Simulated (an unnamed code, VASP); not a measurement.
# AlAs (honeycomb AlAs monolayer): VASP beside the unnamed code

Wanted: the spread between two codes on one cell, functional and k mesh. Of the first pair: The structure shown is the start of the unnamed-code relaxation below; VASP solves that cell, so the two are compared at the walk's first step.

Method: plane waves, with VASP 6.6.1 beside it; PBE with D3(BJ), in the unnamed code.

## 1. Set-up

The cell holds 2 atoms: 1 As and 1 Al. Its edges and angles: a = 4.070 Å, b = 4.070 Å, c = 32.000 Å, α = 90.0°, β = 90.0°, γ = 120.0°. Vacuum lies along c.

## 2. The unnamed code: relaxation, PBE with D3(BJ)

The unnamed code runs on its PAW soft_1 files.

The two programs are compared at the cell with which this relaxation starts, whose forces are those of its first step.

Input file input.yaml:

```yaml
crystal:
  lattice:
    - [4.07, 0.0, 0.0]
    - [-2.035, 3.5247233934, 0.0]
    - [0.0, 0.0, 31.9999999995]
  atoms:
    - { symbol: As, position: [0.6666666667, 0.3333333333, 0.4921875] }
    - { symbol: Al, position: [0.3333333333, 0.6666666667, 0.5078125] }
  periodic: [true, true, false]
kpoints:
  mp_grid: { grid: [12, 12, 1] }
hamiltonian:
  xc: pbe
  dispersion: d3bj
  pseudopotentials: { kind: paw, paw: { folder: soft_1 } }
scf:
  occupations: { method: fermi_dirac, width: 0.05 }
  convergence: { dr2_threshold: 1.0e-09 }
relax:
  f_tol: 0.004
  max_steps: 90
  cell: {}
output:
  write_potential: true
  write_density: true
  volumetric_format: npy
```

Launch:

```sh
> dft run input.yaml --threads 2 --pin off --max-ram 3072MiB --backend cpu --events-out ev --progress --plain --runs-dir out
```

Numbers of over 12 decimals in the logs are rounded to 6 here.

Log:

```text
Warning: relax.cell: scf.convergence.dr2_threshold = 1e-9 eV is looser than the 1.81405895691e-10 eV advised for a relaxation that steers and ends on the stress (1e-10 eV for each atom of the cell: 2, times the square of relax.cell.stress_2d_tol = 0.05 N/m over 10.5 Å (the atoms' height at the walk's start and 5 Å past either face), 4.762e-2 GPa, over a crystal's default 0.05). What an SCF threshold leaves in a stress goes as its square root, and in the free energy as the threshold itself, and one threshold admits the most on a small cell: [figures from the program's tests cut] Set scf.convergence.dr2_threshold to 1.81405895691e-10 eV or tighter. [rest of the remark cut]
Engine: dft, aarch64-unknown-linux-gnu
Pseudopotentials: kind: paw
Pseudopotential: As, paw, valence charge 15, recommended cutoff 420 eV (normal), soft_1/As.paw
Pseudopotential: Al, paw, valence charge 3, recommended cutoff 420 eV (normal), soft_1/Al.paw
Functional definition: PBE
  parameter kappa = 0.804
  parameter beta = 0.066725
  exchange = pbe_x(kappa = kappa, mu = beta*pi^2/3)
  correlation = pbe_c(beta = beta)
Crystal: 2 atoms, lattice volume = 459.060 Å³
Basis set: ecut = 420 eV, 8963 PW (Γ), exchange–correlation on 60×60×432 points (8 copies of the dense FFT grid, shifted against one another)
Bands: 13, of which v1, the nominal top of the filled ones, is band 9 counted from 1 (8 counted from 0)
Symmetry: 6 space group operations
Space group: P3m1 (ITA 156), of the structure as read, at distance tolerance 7.7e-5 Å
k-points: 19 of 144 (time reversal used)
Non-local potential: As, projectors of the file, l = 0: 2, l = 1: 2, l = 2: 3, l = 3: 1
Non-local potential: Al, projectors of the file, l = 0: 2, l = 1: 2, l = 2: 1
PAW form: soft (Blöchl's): semilocal exchange-correlation on the pseudo side does not see the compensation charge
PAW one-centre angular grid: As, 590 points (default); XC on 64 Gauss nodes
PAW one-centre angular grid: Al, 110 points (default); XC on 64 Gauss nodes
Initial density: superposition of atomic densities (neutral atoms: chi_scale 0, normalization atom)
Initial wavefunctions: pseudopotential atomic-orbital guess
Functional: x = pbe(κ = 0.804, μ = 0.219515), c = pbe(β = 0.066725)
SCF iter   1: F=—  HF=-5394.333324 eV  |F-HF|=—  |Δ(HF+E_count)|=         —  Δρ=1.34e-2  dr2=1.77e0  ethr=3.10e-3  ⟨swp⟩=10.8  Hψ=2220  notcnv=0
preconditioner: auto → none  [insulator: Δε(μ)=1.919 eV  Ē_g=9.207 eV  σ=0.050 eV  W_gap=1.00  n_scr=16 (ndim 8)  ℏωp=4.9 eV  f_vac=0.816  D(μ)=0.00/eV (n_scr^D=0)  ε∞_Penn≈1.3]
SCF iter   2: F=—  HF=-5394.066684 eV  |F-HF|=—  |Δ(HF+E_count)|=   2.67e-1  Δρ=7.02e-3  dr2=1.04e0  ethr=3.10e-3  ⟨swp⟩=4.8  Hψ=718  notcnv=0
SCF iter   3: F=—  HF=-5393.925401 eV  |F-HF|=—  |Δ(HF+E_count)|=   1.41e-1  Δρ=4.35e-3  dr2=2.97e-1  ethr=3.10e-3  ⟨swp⟩=4.2  Hψ=906  notcnv=0
SCF iter   4: F=—  HF=-5393.876533 eV  |F-HF|=—  |Δ(HF+E_count)|=   4.89e-2  Δρ=2.09e-3  dr2=4.07e-2  ethr=1.65e-3  ⟨swp⟩=3.1  Hψ=552  notcnv=0
SCF iter   5: F=—  HF=-5393.869817 eV  |F-HF|=—  |Δ(HF+E_count)|=   6.72e-3  Δρ=4.65e-4  dr2=1.04e-3  ethr=2.26e-4  ⟨swp⟩=3.9  Hψ=485  notcnv=0
SCF iter   6: F=—  HF=-5393.869792 eV  |F-HF|=—  |Δ(HF+E_count)|=   2.57e-5  Δρ=9.24e-5  dr2=3.76e-5  ethr=5.79e-6  ⟨swp⟩=3.1  Hψ=431  notcnv=0
SCF iter   7: F=—  HF=-5393.869817 eV  |F-HF|=—  |Δ(HF+E_count)|=   2.57e-5  Δρ=1.60e-5  dr2=1.66e-6  ethr=2.09e-7  ⟨swp⟩=2.7  Hψ=366  notcnv=0
SCF iter   8: F=—  HF=-5393.869832 eV  |F-HF|=—  |Δ(HF+E_count)|=   1.43e-5  Δρ=1.58e-6  dr2=9.56e-9  ethr=9.24e-9  ⟨swp⟩=2.6  Hψ=354  notcnv=0
SCF iter   9: F=—  HF=-5393.869832 eV  |F-HF|=—  |Δ(HF+E_count)|=  9.19e-10  Δρ=4.71e-7  dr2=1.45e-9  ethr=5.56e-12  ⟨swp⟩=12.0  Hψ=1681  notcnv=0
SCF iter  10: F=-5393.869832 eV  HF=-5393.869832 eV  |F-HF|=2.04e-10  |Δ(HF+E_count)|=  8.57e-10  Δρ=1.52e-7  dr2=2.89e-10  ethr=5.56e-12  ⟨swp⟩=8.4  Hψ=1251  notcnv=0
SCF 1 converged in 10 iterations: F = -5393.869832 eV  dr2 = 2.89e-10
  greatest PAW one-centre occupation: 0.999 electrons in one spin orbital (limit 2), on the As atom at site 0 (counted from 0), in its partial waves of l = 2
relax step   1: F+E_penalty+E_count = -5393.86983151 eV  Δ(F+E_penalty+E_count) = +0.000e0 eV  max|allowed force component| = 1.162e-1 eV/Å  Δτ_max = 0.0000 Å  P = -0.770 N/m  Ω = 459.060 Å³  fix = [c, alpha, beta]  reactions: c +0.000 N/m  (10 SCF iters, accepted)
[...]
relax step   4: F+E_penalty+E_count = -5393.87781882 eV  Δ(F+E_penalty+E_count) = -3.055e-5 eV  max|allowed force component| = 4.301e-3 eV/Å  Δτ_max = 0.0018 Å  P = +0.011 N/m  Ω = 451.869 Å³  energy of the carried Pulay correction = +8.935e-5 eV  fix = [c, alpha, beta]  reactions: c +0.000 N/m  (6 SCF iters, accepted)
[...]
relax step   5: F+E_penalty+E_count = -5393.87782795 eV  Δ(F+E_penalty+E_count) = -9.134e-6 eV  max|allowed force component| = 1.520e-4 eV/Å  Δτ_max = 0.0022 Å  P = -0.000 N/m  Ω = 452.149 Å³  energy of the carried Pulay correction = +8.585e-5 eV  fix = [c, alpha, beta]  reactions: c -0.000 N/m  (6 SCF iters, accepted)
[...]
relax step   6: F+E_penalty+E_count = -5393.87774725 eV  Δ(F+E_penalty+E_count) = +8.070e-5 eV  max|allowed force component| = 1.529e-4 eV/Å  Δτ_max = 0.0000 Å  P = -0.001 N/m  Ω = 452.149 Å³  fix = [c, alpha, beta]  reactions: c -0.000 N/m  stress off target by 1.39e-3 N/m on what of the cell is left free  SCF on the basis re-selected at this cell (its energy is not comparable with the rows above)  (4 SCF iters)
basis re-selected at this cell: Δ(F+E_penalty+E_count) = +8.070e-5 eV, ΔP = -0.001 N/m vs the last step (what re-selecting the basis moved, of the pressure what is left beyond the Pulay correction that the steps carried, after the strain that the cell walked since its last selection, with what the two solves' SCF thresholds leave and, on support functions, any second-order correction that the steps lacked; it is no measure of the basis error at this ecutwfc). The dense FFT grid was sized anew with the basis: this SCF ran on 27×27×216 points, the steps before it on 30×30×216, so part of this shift can come from that change (see relax.cell in the input reference). [rest of the remark cut]
WARN: The output density's exchange-correlation potential varies sharply where the density is thin. Do not read a vacuum level from v_tot or v_xc, or from such a field of the output density. On a cell that repeats whose density bears no net charge and no dipole along the vacuum's axis use v_es (v_loc + v_h of the components); under efield.dipole_correction with no amplitude use v_es + v_field, which holds any externa [...]
SCF converged after 4 iterations
Free energy (F): -5393.877747 eV
Harris-Foulkes:  -5393.877747 eV  (|F-HF|=6.69e-10)
Internal energy: -5393.877747 eV  (E = F + TS)
E sigma→0 (E₀):  -5393.877747 eV
Fermi energy:    -4.265162 eV
--- Per-component energies (eV) ---
  E_band       = -468.875124
  E_kinetic    = 118.446224
  E_local      = -17632.909639  (includes V_loc(G=0)·N_el)
  E_nonlocal   = -383.005860
  E_hartree    = 8822.688915
  E_xc         = -106.719704
  E_vxc        = -100.968946  (∫ρ·V_xc dr)
  E_paw        = -2482.884898  (= ΣΔE_a)
  E_vpaw       = -115.815224  (= ΣTr[D̂ρ^β])
  E_aug_tail   = -0.000007  (compensation charges beyond the density's cutoff)
  E_ewald      = 6270.770197
  E_disp       = -0.262974  (pairwise vdW)
  E_smearing   = -0.000000  (= −TS)
  E_closure    = -0.000000  (closes the sum)
  Σ components = -5393.877747   (vs F -5393.877747, Δ=0.00e0)
--- Forces (eV/Å), atoms counted from 1 ---
  atom   1  As     0.00000000     0.00000000     0.00015802
  atom   2  Al     0.00000000    -0.00000000    -0.00014778
  max |Σ_I F_I| component: 1.02e-5 eV/Å
--- 2D stress c σ (N/m, compression-positive) ---
       -0.001388       0.000000       0.000000
        0.000000      -0.001388       0.000000
        0.000000       0.000000      -0.000000
  P = ½ c Tr σ = -0.0014 N/m
--- Band table (eV; the first three rows and the last of 19) ---
  k-point 0: bands = [... 5 lower, -16.0716, -7.2548, -5.7310, -5.7310, -3.3949, -1.4739, -0.4133, -0.4133]
  k-point 1: bands = [... 5 lower, -16.0157, -7.2309, -6.2631, -5.8313, -2.9501, -1.3545, -0.5094, -0.1993]
  k-point 2: bands = [... 5 lower, -15.8539, -7.5832, -6.7683, -6.0761, -2.4543, -1.3135, -0.2266, 0.0853]
  k-point 18: bands = [... 5 lower, -14.7787, -10.1092, -8.3990, -5.1936, -3.0318, -0.1751, 1.1823, 1.8136]
  the weakly bound empty levels are not read free of the cell's end (no_gap_told)
--- Relaxed structure (5 steps of the walk, 5 accepted, 1 SCFs on fresh bases) ---
  F+E_penalty+E_count = -5393.87774725 eV   max|allowed force component| = 1.529e-4 eV/Å   (the final SCF, on the basis selected at the relaxed cell)
  cell:  # Å, volume = 452.1490 Å³
    - [4.039248, -2.2761290181363104e-18, 0]
    - [-2.019624, 3.498091, 0]
    - [0, 0, 31.9999999995]
  atoms:
    - { symbol: As, position: [0.666667, 0.333333, 0.492903] }
    - { symbol: Al, position: [0.333333, 0.666667, 0.507097] }
```

The job ended after 29 s (2 threads of Arm Neoverse V2, shared host; peak memory 0.58 GiB).

In the SCF lines HF is the Harris–Foulkes energy and dr2 the Hartree energy of the density residual, in eV; the loop may stop once dr2 is under the threshold and the program's other checks hold. Hψ counts applications of the Hamiltonian.

## 3. VASP: single point, PBE with D3(BJ), start cell, pair 1

The same cell, functional, mesh and smearing now go to VASP, with its own data sets.

Lines of VASP's logs that name or quote its potential files are left out.

Input file INCAR:

```
SYSTEM = AlAs
PREC = Accurate
ENCUT = 400
EDIFF = 1E-06
NELM = 120
ISMEAR = -1
SIGMA = 0.05
LREAL = .FALSE.
ALGO = Normal
GGA = PE
IVDW = 12
NBANDS = 10
LORBIT = 11
LWAVE = .FALSE.
LCHARG = .FALSE.
ISIF = 2
LDIPOL = .TRUE.
IDIPOL = 3
DIPOL = 0.5 0.5 0.5
LVHAR = .TRUE.
LASPH = .TRUE.
GGA_COMPAT = .FALSE.
EFERMI = MIDGAP
NELMDL = -8
```

Input file POSCAR:

```
AlAs
1.0
    4.0700000000      0.0000000000      0.0000000000
   -2.0350000000      3.5247230000      0.0000000000
    0.0000000000      0.0000000000     32.0000000000
As Al
1 1
Direct
    0.6666667140      0.3333334279      0.4921875000
    0.3333334279      0.6666668558      0.5078125000
```

Input file KPOINTS:

```
Automatic mesh
0
Gamma
12 12 1
0 0 0
```

Potentials, in the order of the species: As and Al (PBE family, release 64).

Launch:

```sh
> mpirun -np 1 vasp_std
```

Log:

```text
[banner, memory and clock lines left out]
running    1 mpi-ranks, on    1 nodes
 distrk:  each k-point on    1 cores,    1 groups
 distr:  one band on    1 cores,    1 groups

 POSCAR found type information on POSCAR AsAl
 POSCAR found :  2 types and       2 ions
 LDA part: xc-table for (Slater+PW92), standard interpolation
 POSCAR, INCAR and KPOINTS ok, starting setup
 FFT: planning ... GRIDC
 FFT: planning ... GRID_SOFT
 FFT: planning ... GRID
 WAVECAR not read
 entering main loop
       N       E                     dE             d eps       ncg     rms          rms(c)
DAV:   1     0.395531481296E+02    0.39553E+02   -0.18007E+03   380   0.381E+02
DAV:   2    -0.411808134541E+01   -0.43671E+02   -0.39108E+02   564   0.666E+01
DAV:   3    -0.876330596956E+01   -0.46452E+01   -0.46406E+01   540   0.298E+01
DAV:   4    -0.885347987665E+01   -0.90174E-01   -0.90156E-01   632   0.521E+00
DAV:   5    -0.885391841683E+01   -0.43854E-03   -0.43852E-03   588   0.318E-01
DAV:   6    -0.885392069165E+01   -0.22748E-05   -0.22749E-05   586   0.275E-02
DAV:   7    -0.885392076765E+01   -0.75995E-07   -0.75612E-07   586   0.389E-03
DAV:   8    -0.885392076829E+01   -0.64881E-09   -0.69537E-09   586   0.421E-04    0.340E+00
DAV:   9    -0.845132286313E+01    0.40260E+00   -0.10879E+00   460   0.333E+00    0.186E+00
DAV:  10    -0.838784996174E+01    0.63473E-01   -0.30072E-01   598   0.200E+00    0.742E-01
DAV:  11    -0.837720761945E+01    0.10642E-01   -0.32981E-02   592   0.785E-01    0.179E-01
DAV:  12    -0.837559242449E+01    0.16152E-02   -0.53106E-03   616   0.307E-01    0.922E-02
DAV:  13    -0.837482639146E+01    0.76603E-03   -0.62801E-04   576   0.109E-01    0.431E-02
DAV:  14    -0.837429969891E+01    0.52669E-03   -0.70736E-04   566   0.966E-02    0.270E-02
[...]
DAV:  18    -0.837581294727E+01   -0.10806E-03   -0.97919E-06   524   0.103E-02    0.463E-03
DAV:  19    -0.837600718397E+01   -0.19424E-03   -0.95395E-06   470   0.968E-03    0.218E-03
DAV:  20    -0.837605733484E+01   -0.50151E-04   -0.37235E-06   494   0.539E-03    0.682E-04
DAV:  21    -0.837608015416E+01   -0.22819E-04   -0.11354E-06   476   0.306E-03    0.779E-04
DAV:  22    -0.837608701152E+01   -0.68574E-05   -0.23009E-07   504   0.143E-03    0.211E-04
DAV:  23    -0.837608931241E+01   -0.23009E-05   -0.55288E-08   516   0.686E-04    0.161E-04
DAV:  24    -0.837609041354E+01   -0.11011E-05   -0.26807E-08   478   0.457E-04    0.851E-05
DAV:  25    -0.837609069389E+01   -0.28036E-06   -0.31750E-09   520   0.167E-04
   1 F= -.86342548E+01 E0= -.86342548E+01  d E =-.195926E-08
```

[end of part 1 of 2]

[Lines on the potential files, build, host, timing and source positions are cut from VASP's logs without a mark.]

[Logs are printed without paths, hosts, clocks, repeated set-up lines and the standing remarks that a program may print on its own settings, such as how far it seeks lower states.]

[Hosts, paths, dates, database ids (printed as entryN), source tags and the programs' standing remarks are cut or masked in the printed files.]

[VASP runs that did not converge can be left out without a line of their own.]
